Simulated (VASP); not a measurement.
These are rev-vdW-DF2, VASP's PBE PAW potentials (set 64) (plane waves; VASP) values and carry that method's errors.

VASP input:

INCAR:
```
SYSTEM = Li
PREC = Accurate
ENCUT = 520
EDIFF = 1E-7
NELM = 100
ALGO = Normal
LREAL = .FALSE.
LASPH = .TRUE.
ISMEAR = 0
SIGMA = 0.05
GGA = MK
PARAM1 = 0.1234568
PARAM2 = 0.7114
ZAB_VDW = -1.8867
LUSE_VDW = .TRUE.
AGGAC = 0.0
LWAVE = .FALSE.
LCHARG = .FALSE.
LORBIT = 11
ICHARG = 11
```

### POSCAR
```
Li
1
   -1.7136238907     1.7136238907     1.7136238907
    1.7136238907    -1.7136238907     1.7136238907
    1.7136238907     1.7136238907    -1.7136238907
Li
1
Direct
  0.0000000000   0.0000000000   0.0000000000
```

### KPOINTS
```
k-points along high-symmetry lines
15
Line-mode
Reciprocal
  0.000000   0.000000   0.000000 ! GAMMA
  0.500000  -0.500000   0.500000 ! H

  0.500000  -0.500000   0.500000 ! H
  0.000000  -0.000000   0.500000 ! N

  0.000000  -0.000000   0.500000 ! N
  0.000000   0.000000   0.000000 ! GAMMA

  0.000000   0.000000   0.000000 ! GAMMA
  0.250000   0.250000   0.250000 ! P

  0.250000   0.250000   0.250000 ! P
  0.500000  -0.500000   0.500000 ! H

  0.250000   0.250000   0.250000 ! P
  0.000000  -0.000000   0.500000 ! N
```

POTCAR, in this order: Li_sv (PBE.64 set). Program: vasp_std. Read from the step before: CHGCAR.

Output of the run:

File OSZICAR:
```
       N       E                     dE             d eps       ncg     rms          rms(c)
DAV:   1     0.776825088882E+00    0.77683E+00   -0.71214E+02   920   0.410E+02
DAV:   2    -0.131280174298E+01   -0.20896E+01   -0.20601E+01  1260   0.563E+01
DAV:   3    -0.142266489634E+01   -0.10986E+00   -0.10984E+00  1140   0.922E+00
DAV:   4    -0.142513964985E+01   -0.24748E-02   -0.24748E-02  1165   0.137E+00
DAV:   5    -0.142517490018E+01   -0.35250E-04   -0.35250E-04  1135   0.140E-01
DAV:   6    -0.142517549115E+01   -0.59097E-06   -0.59109E-06  1185   0.147E-02
DAV:   7    -0.142517550231E+01   -0.11156E-07   -0.10960E-07   965   0.131E-03
   1 F= -.14251755E+01 E0= -.14250845E+01  d E =-.181942E-03
```

OUTCAR:
```
 val. band max:        1.1727839329   @ k =   0.1071  -0.1071   0.5000

 cond. band min:       1.2881874604   @ k =   0.0893   0.0893   0.4107



 k-point     1 :       0.0000    0.0000    0.0000
  band No.  band energies     occupation
      1     -45.8573      2.00000
      2      -2.9139      2.00000
      3      15.2288      0.00000
      4      15.2288      0.00000
      5      15.2288      0.00000

 k-point     2 :       0.0357   -0.0357    0.0357
  band No.  band energies     occupation
      1     -45.8568      2.00000
      2      -2.8654      2.00000
      3      14.9641      0.00000
      4      14.9642      0.00000
      5      15.1119      0.00000

 k-point     3 :       0.0714   -0.0714    0.0714
  band No.  band energies     occupation
      1     -45.8553      2.00000
      2      -2.7204      2.00000
      3      14.2385      0.00000
      4      14.2386      0.00000
      5      14.8172      0.00000

 k-point     4 :       0.1071   -0.1071    0.1071
  band No.  band energies     occupation
      1     -45.8530      2.00000
      2      -2.4776      2.00000
      3      13.2427      0.00000
      4      13.2427      0.00000
      5      14.4541      0.00000

 k-point     5 :       0.1429   -0.1429    0.1429
  band No.  band energies     occupation
      1     -45.8499      2.00000
      2      -2.1357      2.00000
      3      12.1607      0.00000
      4      12.1607      0.00000
      5      14.1028      0.00000

 k-point     6 :       0.1786   -0.1786    0.1786
  band No.  band energies     occupation
      1     -45.8464      2.00000
      2      -1.6935      2.00000
      3      11.0973      0.00000
      4      11.0973      0.00000
      5      13.7377      0.00000

 k-point     7 :       0.2143   -0.2143    0.2143
  band No.  band energies     occupation
      1     -45.8426      2.00000
      2      -1.1482      2.00000
      3      10.1035      0.00000
      4      10.1035      0.00000
...
```

The density is held fixed in this step, so its total energy and stress have no physical meaning. Li is a metal: the apparent gap between the printed band edges comes only from the spacing of the k-points on the path. The occupations are likewise set by filling the bands over the path, not over the whole Brillouin zone, so they don't give the true Fermi level.

The compound is Li in the bcc structure. It was relaxed first, which changed the volume by -5 %.
